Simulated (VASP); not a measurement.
# PbSe2 in VASP: single point with LDA

Aim: the single point of PbSe2 with LDA.

Everything below comes from runs of VASP 6.6.1. Logs are shortened: lines on timing, memory, paths and dates and some standing lists are left out, and cuts for length are marked.

## 1. The cell of the first run

The cell holds a sheet with vacuum, 3 atoms: a = 3.774 Å, b = 3.774 Å, c = 30.460 Å, α = 90.00°, β = 90.00°, γ = 120.00°.

## 2. Single point, LDA (mode frozen in, largest shift 0.04 Å)

INCAR reads:

```
  PREC = Accurate
  ENCUT = 520
  EDIFF = 1E-7
  ISMEAR = 1
  SIGMA = 0.15
  LREAL = False
  LASPH = True
  NELM = 100
  ALGO = Normal
  ISIF = 2
  LWAVE = False
  LCHARG = True
  LDIPOL = True
  IDIPOL = 3
  DIPOL = 0.5 0.5 0.328
  LELF = True
  LVHAR = True
  LVACPOTAV = True
  NBANDS = 20
```

KPOINTS reads:

```
regular mesh
0
Gamma
  12 12 1
```

POSCAR reads:

```
PbSe2
1.0
    3.7739076425      0.0000000000      0.0000000000
   -1.8869538212      3.2682998899      0.0000000000
    0.0000000000      0.0000000000     30.4600000000
Pb Se
1 2
Direct
    0.3333333333      0.6666666667      0.3282994091
    0.6772657602      0.3439324268      0.3875029088
    0.6560675732      0.3227342398      0.2690959093
```

Potentials or basis: VASP PAW LDA potentials, release 64 (Pb_d, Se).

Started as:

```console
cat potpaw_LDA.64/Pb_d/POTCAR potpaw_LDA.64/Se/POTCAR > POTCAR
mpirun -np 1 vasp_std > vasp.out
```

OUTCAR:

```text
PREC = Accurate
   ENCUT = 520
   EDIFF = 1E-7
   ISMEAR = 1
   LREAL = False
   LASPH = True
   NELM = 100
   ISIF = 2

 ion  position               nearest neighbor table
   1  0.333  0.667  0.328-   2 2.80   3 2.80   2 2.83   3 2.83   2 2.86   3 2.86
   2  0.677  0.344  0.388-   1 2.80   1 2.83   1 2.86
   3  0.656  0.323  0.269-   1 2.80   1 2.83   1 2.86

  LATTYP: Found a hexagonal cell.
 ALAT       =     3.7739076425
 C/A-ratio  =     8.0712097077

  Lattice vectors:

 A1 = (   3.7739076425,   0.0000000000,   0.0000000000)
 A2 = (  -1.8869538212,   3.2682998899,   0.0000000000)
 A3 = (   0.0000000000,   0.0000000000,  30.4600000000)

Analysis of symmetry for initial positions (statically):
=====================================================================
 Subroutine PRICEL returns:
 Original cell was already a primitive cell.

 Routine SETGRP: Setting up the symmetry group for a
 hexagonal supercell.

 Subroutine GETGRP returns: Found  2 space group operations
 (whereof  1 operations were pure point group operations)
 out of a pool of 24 trial point group operations.

The static configuration has the point symmetry C_1 .
 The point group associated with its full space group is C_2 .

Analysis of symmetry for dynamics (positions and initial velocities):
=====================================================================
 Subroutine PRICEL returns:
 Original cell was already a primitive cell.

 Routine SETGRP: Setting up the symmetry group for a
 hexagonal supercell.

 Subroutine GETGRP returns: Found  2 space group operations
 (whereof  1 operations were pure point group operations)
 out of a pool of 24 trial point group operations.

The dynamic configuration has the point symmetry C_1 .
 The point group associated with its full space group is C_2 .

 Subroutine INISYM returns: Found  2 space group operations
 (whereof  1 operations are pure point group operations),
 and found     1 'primitive' translations

----------------------------------------------------------------------------------------

                                     Primitive cell

  volume of cell :     375.7016

  direct lattice vectors                    reciprocal lattice vectors
     3.773907643  0.000000000  0.000000000     0.264977338  0.152984737  0.000000000
    -1.886953821  3.268299890  0.000000000     0.000000000  0.305969475  0.000000000
     0.000000000  0.000000000 30.460000000     0.000000000  0.000000000  0.032829941

  length of vectors
     3.773907643  3.773907642 30.460000000     0.305969475  0.305969475  0.032829941

  position of ions in fractional coordinates (direct lattice)
[... 89 lines left out ...]
   POTIM  = 0.5000    time-step for ionic-motion
   TEBEG  =    0.0;   TEEND  =   0.0 temperature during run
   PSTRESS=    0.0 pullay stress
   NELECT =      26.0000    total number of electrons
   NUPDOWN=      -1.0000    fix difference up-down
   EMIN   =  10.00;   EMAX   =-10.00  energy-range for DOS
   EFERMI =   0.00;   METHOD = LEGACY
   ISMEAR =     1;   SIGMA  =   0.15  broadening in eV -4-tet -1-fermi 0-gaus
   EFERMI_NEDOS =   21; number of points for ismear=-14 and -15
   IALGO  =     38    algorithm
   IMIX   =      4    mixing-type and parameters
     AMIX     =   0.40;   BMIX     =  1.00
     AMIX_MAG =   1.60;   BMIX_MAG =  1.00
  volume/ion in A,a.u.               =     125.23       845.12
  Fermi-wavevector in a.u.,A,eV,Ry     =   0.672127  1.270137  6.146503  0.451755
  Thomas-Fermi vector in A             =   1.748154
   LORBIT       =      0    0 simple, 1 ext, 2 COOP (PROOUT), +10 PAW based schemes
   GGA     = CA    functional components
   LHFCALC =     F    Hartree Fock is set to
   AEXX    =    0.0000 exact exchange contribution
   IVDW    =     0    specifies the selected vdW correction
   LEPSILON=     F    determine dielectric tensor
   LRPA    =     F    only Hartree local field effects (RPA)
 non-spin polarized calculation
 Methfessel and Paxton  Order N= 1 SIGMA  =   0.15
  energy-cutoff  :      520.00
  volume of cell :      375.70
 maximum number of plane-waves:     10173
   NGX = 13   NGY = 13   NGZ =113

 dipolmoment           0.000000      0.000000     -0.000000 electrons x Angstroem

 number of electron      26.0000001 magnetization

 dipolmoment           0.000000      0.000000      0.000000 electrons x Angstroem

 Free energy of the ion-electron system (eV)
  ---------------------------------------------------
  ext. energy  EPLUGINS =         0.00000000
  ---------------------------------------------------
  free energy    TOTEN  =       -11.79210192 eV

  energy without entropy =      -11.79924152  energy(sigma->0) =      -11.79448179

 E-fermi :  -3.9499     XC(G=0):  -2.4660

 val. band max:       -4.0138206593   @ k =   0.2500   0.0000   0.0000
 cond. band min:      -3.8581683816   @ k =  -0.1667   0.1667   0.0000
 fundamental gap:      0.1556522778
 Fermi energy:        -3.9499220619

 k-point     1 :       0.0000    0.0000    0.0000
  band No.  band energies     occupation
      1     -20.6110      2.00000
      2     -20.6106      2.00000
      3     -20.5347      2.00000
      4     -20.4881      2.00000
      5     -20.4874      2.00000
      6     -17.7152      2.00000
[... 541 lines left out ...]
     19       3.0868      0.00000
     20       4.1819      0.00000

 [... further k-points ...]

------------------------ aborting loop because EDIFF is reached ----------------------------------------

 vacuum level on the upper side and lower side of the slab       (xc-potential included)        -0.079        -0.078

  FORCE on cell =-STRESS in cart. coord.  units (eV):
  Direction    XX          YY          ZZ          XY          YZ          ZX
  --------------------------------------------------------------------------------------
  -------------------------------------------------------------------------------------
  Total        0.0621472      0.0702313      0.0342246      0.0070010      0.1164725      0.0672454
  in kB        0.2650265      0.2995011      0.1459507      0.0298559      0.4966961      0.2867676
  external PRESSURE =       0.2368261 kB  Pullay stress =       0.0000000 kB

 VOLUME and BASIS-vectors are now :
 -----------------------------------------------------------------------------
  energy-cutoff  :      520.00
  volume of cell :      375.70
      direct lattice vectors                 reciprocal lattice vectors
     3.773907643  0.000000000  0.000000000     0.264977338  0.152984737  0.000000000
    -1.886953821  3.268299890  0.000000000     0.000000000  0.305969475  0.000000000
     0.000000000  0.000000000 30.460000000     0.000000000  0.000000000  0.032829941

 POSITION                                       TOTAL-FORCE (eV/Angst)
 -----------------------------------------------------------------------------------
     -0.00000      2.17887     10.00000         0.005471     -0.003159      0.000000
      1.90695      1.12407     11.80334         0.015935      0.033918      0.013936
      1.86695      1.05479      8.19666        -0.021406     -0.030760     -0.013936
 -----------------------------------------------------------------------------------
    total drift:                               -0.000226      0.000131     -0.000008

  FREE ENERGIE OF THE ION-ELECTRON SYSTEM (eV)
  ---------------------------------------------------
  free  energy   TOTEN  =       -11.7921019210 eV

  energy  without entropy=      -11.7992415185  energy(sigma->0) =      -11.79448179

 vacuum level on the upper side and lower side of the slab         2.169         2.169
```

Run time: 4.9 min. Hardware: 1 thread of Intel Xeon 6975P-C (Granite Rapids), shared host; peak memory 0.55 GiB.

What came out:

* Free energy: -11.7921 eV
* Largest force: 0.040 eV/Å
* Band gap on the k mesh: zero (band 13 reaches -3.68 eV, above the bottom of band 14 at -4.28 eV)
* Work function of the upper face: 6.12 eV
* Work function of the lower face: 6.12 eV

Forces on the atoms (eV/Å):
```
Pb   0.005 -0.003  0.000
Se   0.016  0.034  0.014
Se  -0.021 -0.031 -0.014
```

Levels at points of the mesh, in eV from the Fermi level:
```csv
k point,band 10,band 11,band 12,band 13,band 14,band 15,band 16,band 17
"(0.00, 0.00, 0.00)",-0.29,-0.29,0.25,0.27,0.32,3.83,4.87,4.87
"(0.50, 0.00, 0.00)",-3.67,-1.79,-0.47,-0.36,-0.33,2.69,4.25,5.13
"(0.50, 0.50, 0.00)",-3.68,-1.79,-0.44,-0.39,-0.32,2.69,4.23,5.15
```

Caveat: the cell differs from its parent crystal (mode frozen in, largest shift 0.04 Å); spin-orbit coupling is left out, which moves the levels of the heavy elements.
